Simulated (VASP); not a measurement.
Method: PBEsol GGA, VASP's PBE PAW potentials (set 64) (plane waves; VASP).

The input files of a VASP run:

KPOINTS:
```
Regular mesh
0
G
8 8 7
0 0 0
```

File POSCAR:
```
CaGaSi
1.0
  4.1059764442   0.0000000000   0.0000000000
 -2.0529882221   3.5558798314   0.0000000000
  0.0000000000   0.0000000000   4.2665279901
Ca Ga Si
1 1 1
Cartesian
  2.0529902751   1.1852920918   0.0000000000
  0.0000000000   0.0000000000   2.1332639951
 -0.0000020530   2.3705877396   2.1332639951
```

INCAR:
```
! general
SYSTEM   =  CaGaSi
PREC     =  Accurate
ENCUT    =  400
LREAL    =  .FALSE.
LASPH    =  .TRUE.

! electronic loop
EDIFF    =  1E-6
NELM     =  100
ALGO     =  Normal
LMAXMIX  =  4

! smearing
ISMEAR   =  1
SIGMA    =  0.1

! functional
GGA      =  PS

! ions
IBRION   =  2
NSW      =  60
ISIF     =  3
EDIFFG   =  -0.02

! output
LWAVE    =  .FALSE.
LCHARG   =  .FALSE.
```

POTCAR, in this order: Ca_sv Ga_d Si (PBE.64 set). Program: vasp_std.

Question: Estimate the energy per atom (σ→0), volume per atom, band gap (on the k-mesh).

Answer: 
The energy per atom (σ→0) is -4.237 eV/atom and the band gap (on the k-mesh) comes out as none (metal, semimetal or under 0.01 eV). The volume per atom is 20.80 Å^3/atom.

File OSZICAR:
```
...
       N       E                     dE             d eps       ncg     rms          rms(c)
DAV:   1    -0.127109451572E+02   -0.10267E-02   -0.28832E-02  1558   0.159E+00    0.176E-01
DAV:   2    -0.127102984391E+02    0.64672E-03   -0.13593E-03  1818   0.432E-01    0.100E-01
DAV:   3    -0.127100221681E+02    0.27627E-03   -0.46164E-04  1916   0.182E-01    0.175E-02
DAV:   4    -0.127100191204E+02    0.30477E-05   -0.49718E-05  1662   0.555E-02    0.716E-03
DAV:   5    -0.127100178600E+02    0.12604E-05   -0.49982E-06  1782   0.149E-02    0.263E-03
DAV:   6    -0.127100176362E+02    0.22381E-06   -0.34140E-07   892   0.588E-03
   3 F= -.12710018E+02 E0= -.12709515E+02  d E =-.558361E-03
```

The structure comes from a computed database's CaGaSi entry (P-6m2); how it stands against other phases isn't given here. This run relaxes it. Symmetry was kept, so distortions that lower it aren't found. The start is the result of an earlier pass. The electron count is odd and the run is not spin-polarised, which forces a metal.
